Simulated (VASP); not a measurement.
VASP runs on Cs (bcc) share one base input (PBE GGA, plane waves, VASP's PBE PAW potentials (set 64)) and change the settings named in each case.

File KPOINTS:
```
Automatic
0
Gamma
8 8 8
0 0 0
```

**POSCAR**
```
Cs
1
   -3.0100520000     2.9596220000     3.0152290000
    3.0100520000    -2.9596220000     3.0152290000
    3.0100520000     2.9596220000    -3.0152290000
Cs
1
Direct
  0.0000000000   0.0000000000   0.0000000000
```

INCAR:
```
LREAL  =  .FALSE.   # projection in real space or not
LASPH  =  .TRUE.
LMAXMIX  =  4   # l cut-off of mixed one-centre charges
ENCUT  =  400
SIGMA  =  0.1
EDIFF  =  1E-6   # SCF stop (eV)
ALGO  =  Normal   # blocked Davidson
ISIF  =  2
SYSTEM  =  Cs
PREC  =  Accurate
LWAVE  =  .FALSE.
LCHARG  =  .FALSE.
ISMEAR  =  1   # Methfessel-Paxton
NELM  =  100   # most electronic steps
GGA  =  PE   # PBE
```

POTCAR, in this order: Cs_sv (PBE.64 set). Program: vasp_std.

```tsv
change	E(σ→0) (eV/atom)	pressure (GPa)	−TS (eV)	irreducible k-points
base run	-0.8381	0.18	-0.0029	95
KPOINTS 1×1×1 Γ-centred mesh	-1.5916	0.98	-0.0282	1
KPOINTS 4×4×4 Γ-centred mesh	-0.7854	0.17	-0.0121	18
KPOINTS 5×5×5 Γ-centred mesh	-0.8498	0.17	-0.0041	27
KPOINTS 7×7×7 Γ-centred mesh	-0.8464	0.18	-0.0017	64
KPOINTS 9×9×9 Γ-centred mesh	-0.8467	0.18	-0.0011	125
KPOINTS 11×11×11 Γ-centred mesh	-0.8468	0.18	-0.0002	216
KPOINTS 12×12×12 Γ-centred mesh	?	?	?	280
```

Complete the blanks.

- KPOINTS 12×12×12 Γ-centred mesh, E(σ→0) (eV/atom): -0.8419
- KPOINTS 12×12×12 Γ-centred mesh, pressure (GPa): 0.19
- KPOINTS 12×12×12 Γ-centred mesh, −TS (eV): -0.0019

Unless said otherwise, spin-orbit coupling is left out, though it shifts the bands of the heavy elements here.

Left out are runs that ran out of time, are held back, or changed the cell or the kind of run, fixed moments of cells without a moment, rows past the twelfth, gaps on odd meshes, pressures of charged cells and columns that move by less than the noise.

The compound is Cs in the bcc structure. The cell was not relaxed at this level, it is distorted from the ideal structure.
